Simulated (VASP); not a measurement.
Level of theory: PBEsol GGA, VASP's PBE PAW potentials (set 64) (plane waves; VASP 6.6.1).

The input files of a VASP run:

### KPOINTS
```
k-points along high-symmetry lines
10
Line-mode
Reciprocal
  0.000000   0.000000   0.000000 ! GAMMA
  0.500000   0.000000   0.000000 ! M

  0.500000   0.000000   0.000000 ! M
  0.333333   0.333333   0.000000 ! K

  0.333333   0.333333   0.000000 ! K
  0.000000   0.000000   0.000000 ! GAMMA

  0.000000   0.000000   0.000000 ! GAMMA
  0.000000   0.000000   0.500000 ! A

  0.000000   0.000000   0.500000 ! A
  0.500000   0.000000   0.500000 ! L

  0.500000   0.000000   0.500000 ! L
  0.333333   0.333333   0.500000 ! H

  0.333333   0.333333   0.500000 ! H
  0.000000   0.000000   0.500000 ! A

  0.500000   0.000000   0.500000 ! L
  0.500000   0.000000   0.000000 ! M

  0.333333   0.333333   0.500000 ! H
  0.333333   0.333333   0.000000 ! K
```

**INCAR**
```
ALGO = Normal
EDIFF = 1E-7
ENCUT = 400
GGA = PS
ICHARG = 11
ISMEAR = 0
LASPH = .True.
LCHARG = .False.
LMAXMIX = 4
LORBIT = 11
LREAL = .False.
LWAVE = .False.
NELM = 100
PREC = Accurate
SIGMA = 0.05
SYSTEM = BaGaSiH
```

POSCAR:
```
BaGaSiH
1
    4.2590719499     0.0000000000    -0.0000000000
   -2.1295359750     3.6884649431    -0.0000000000
    0.0000000000    -0.0000000000     5.0904512347
Ba Ga Si H
1 1 1 1
Direct
  0.0000000000   0.0000000000   0.9987429657
  0.6666670000   0.3333330000   0.5372919897
  0.3333330000   0.6666670000   0.4588474460
  0.6666670000   0.3333330000   0.8788175985
```

POTCAR, in this order: Ba_sv Ga_d Si H (PBE.64 set). Program: vasp_std. Read from the step before: CHGCAR.

Output

### OUTCAR
```
 ion  position               nearest neighbor table
   1  0.000  0.000  0.999-   4 2.53   4 2.53   4 2.53   3 3.40   3 3.40   3 3.40   2 3.40   2 3.40
                             2 3.40   2 3.68   2 3.68   2 3.68   3 3.69   3 3.69   3 3.69
   2  0.667  0.333  0.537-   4 1.74   3 2.49   3 2.49   3 2.49   1 3.40   1 3.40   1 3.40   1 3.68
                             1 3.68   1 3.68
   3  0.333  0.667  0.459-   2 2.49   2 2.49   2 2.49   1 3.40   1 3.40   1 3.40   1 3.69   1 3.69
                             1 3.69
   4  0.667  0.333  0.879-   2 1.74   1 2.53   1 2.53   1 2.53
  LATTYP: Found a hexagonal cell.
 ALAT       =     4.2590719499
 C/A-ratio  =     1.1952019817
 Subroutine PRICEL returns:
 Original cell was already a primitive cell.
 Subroutine GETGRP returns: Found  6 space group operations
The static configuration has the point symmetry C_3v.
The dynamic configuration has the point symmetry C_3v.
 Subroutine INISYM returns: Found  6 space group operations
   k-points           NKPTS =     90   k-points in BZ     NKDIM =     90   number of bands    NBANDS=     18
   number of dos      NEDOS =    301   number of ions     NIONS =      4
   total plane-waves  NPLWV =  28224
   dimension x,y,z NGX =    28 NGY =   28 NGZ =   36
   dimension x,y,z NGXF=    56 NGYF=   56 NGZF=   72
   ions per type =               1   1   1   1
   PREC   = accura    normal or accurate (medium, high low for compatibility)
   ISTART =      0    job   : 0-new  1-cont  2-samecut
   ICHARG =     11    charge: 1-file 2-atom 10-const
   ISPIN  =      1    spin polarized calculation?
   LNONCOLLINEAR =      F non collinear calculations
   LSORBIT =      F    spin-orbit coupling
   INIWAV =      1    electr: 0-lowe 1-rand  2-diag
   ENCUT  =  400.0 eV  29.40 Ry    5.42 a.u.   6.95  6.95  8.30*2*pi/ulx,y,z
   NELM   =    100;   NELMIN=  2; NELMDL= -5     # of ELM steps
   EDIFF  = 0.1E-06   stopping-criterion for ELM
   LREAL  =      F    real-space projection
   NLSPLINE    = F    spline interpolate recip. space projectors
   LMAXMIX     =    4 max onsite mixed and CHGCAR
   VOSKOWN=      0    Vosko Wilk Nusair interpolation
   EDIFFG = 0.1E-05   stopping-criterion for IOM
   NSW    =      0    number of steps for IOM
   NBLOCK =      1;   KBLOCK =      1    inner block; outer block
   IBRION =     -1    ionic relax: 0-MD 1-quasi-New 2-CG
   NFREE  =      0    steps in history (QN), initial steepest desc. (CG)
   ISIF   =      2    stress and relaxation
   ISYM   =      2    0-nonsym 1-usesym 2-fastsym
   TEIN   =    0.0    initial temperature
   TEBEG  =    0.0;   TEEND  =   0.0 temperature during run
   SMASS  =  -3.00    Nose mass-parameter (am)
   PSTRESS=    0.0 pullay stress
   NELECT =      28.0000    total number of electrons
   EFERMI =   0.00;   METHOD = LEGACY
   ISMEAR =     0;   SIGMA  =   0.05  broadening in eV -4-tet -1-fermi 0-gaus
   IALGO  =     38    algorithm
   LDIAG  =      T    sub-space diagonalisation (order eigenvalues)
   IMIX   =      4    mixing-type and parameters
     AMIX     =   0.40;   BMIX     =  1.00
     AMIX_MAG =   1.60;   BMIX_MAG =  1.00
     AMIN     =   0.10
   GGA     = PS    functional components
   VOSKOWN =     0    Vosko Wilk Nusair interpolation
   LHFCALC =     F    Hartree Fock is set to
   LHFONE  =     F    Hartree Fock one center treatment
   AEXX    =    0.0000 exact exchange contribution
   IVDW    =     0    specifies the selected vdW correction
   LEPSILON=     F    determine dielectric tensor
   LRPA    =     F    only Hartree local field effects (RPA)
  energy-cutoff  :      400.00
  volume of cell :       79.97
      direct lattice vectors                 reciprocal lattice vectors
     4.259071950  0.000000000  0.000000000     0.234792934  0.135557748  0.000000000
    -2.129535975  3.688464943  0.000000000     0.000000000  0.271115495  0.000000000
     0.000000000  0.000000000  5.090451235     0.000000000  0.000000000  0.196446239
 k-point     1 :   0.0000 0.0000 0.0000  plane waves:    1427
 k-point     2 :   0.0556 0.0000 0.0000  plane waves:    1430
 k-point     3 :   0.1111 0.0000 0.0000  plane waves:    1426
 k-point     4 :   0.1667 0.0000 0.0000  plane waves:    1442
...
```

### OSZICAR
```
       N       E                     dE             d eps       ncg     rms          rms(c)
DAV:   1     0.172726436853E+03    0.17273E+03   -0.11561E+04  3250   0.160E+03
DAV:   2    -0.132030871334E+01   -0.17405E+03   -0.16930E+03  3788   0.344E+02
DAV:   3    -0.149829903119E+02   -0.13663E+02   -0.13331E+02  3774   0.949E+01
DAV:   4    -0.154934035423E+02   -0.51041E+00   -0.50848E+00  5074   0.164E+01
DAV:   5    -0.155013698434E+02   -0.79663E-02   -0.79594E-02  4262   0.178E+00
DAV:   6    -0.155015921127E+02   -0.22227E-03   -0.22222E-03  5020   0.282E-01
DAV:   7    -0.155015957933E+02   -0.36806E-05   -0.36804E-05  4346   0.317E-02
DAV:   8    -0.155015958623E+02   -0.68995E-07   -0.68590E-07  4804   0.423E-03
   1 F= -.15501596E+02 E0= -.15501596E+02  d E =-.151143E-10
```

### OUTCAR
```
 val. band max:        3.9912084240   @ k =   0.0556   0.0000   0.5000

 cond. band min:       4.4308620350   @ k =   0.5000   0.0000   0.1111



 k-point     1 :       0.0000    0.0000    0.0000
  band No.  band energies     occupation
      1     -23.3182      2.00000
      2     -10.7440      2.00000
      3     -10.6826      2.00000
      4     -10.6826      2.00000
      5     -10.6394      2.00000
      6     -10.6394      2.00000
      7      -8.7666      2.00000
      8      -8.2941      2.00000
      9      -8.2941      2.00000
     10      -5.7200      2.00000
     11      -0.1235      2.00000
     12       2.9554      2.00000
     13       3.2519      2.00000
     14       3.2520      2.00000
     15       4.5731      0.00000
     16       7.2760      0.00000
     17       7.2761      0.00000
     18       8.1596      0.00000

 k-point     2 :       0.0556    0.0000    0.0000
  band No.  band energies     occupation
      1     -23.3163      2.00000
      2     -10.7436      2.00000
      3     -10.6831      2.00000
      4     -10.6820      2.00000
      5     -10.6400      2.00000
      6     -10.6394      2.00000
      7      -8.7610      2.00000
      8      -8.3287      2.00000
      9      -8.2992      2.00000
     10      -5.6717      2.00000
     11      -0.1484      2.00000
     12       2.8529      2.00000
     13       3.0871      2.00000
     14       3.2265      2.00000
     15       4.8807      0.00000
     16       7.0208      0.00000
     17       7.2430      0.00000
     18       7.8584      0.00000

 k-point     3 :       0.1111    0.0000    0.0000
  band No.  band energies     occupation
      1     -23.3108      2.00000
      2     -10.7428      2.00000
      3     -10.6846      2.00000
      4     -10.6801      2.00000
      5     -10.6419      2.00000
      6     -10.6392      2.00000
      7      -8.7452      2.00000
      8      -8.4230      2.00000
      9      -8.3139      2.00000
     10      -5.5337      2.00000
...
```

The density is held fixed in this step, so its total energy and stress have no physical meaning. Unless said otherwise, spin-orbit coupling is left out, though it shifts the bands of the heavy elements here.

The structure comes from a computed database's BaGaSiH entry (P3m1); how it stands against other phases isn't given here. It was relaxed first.
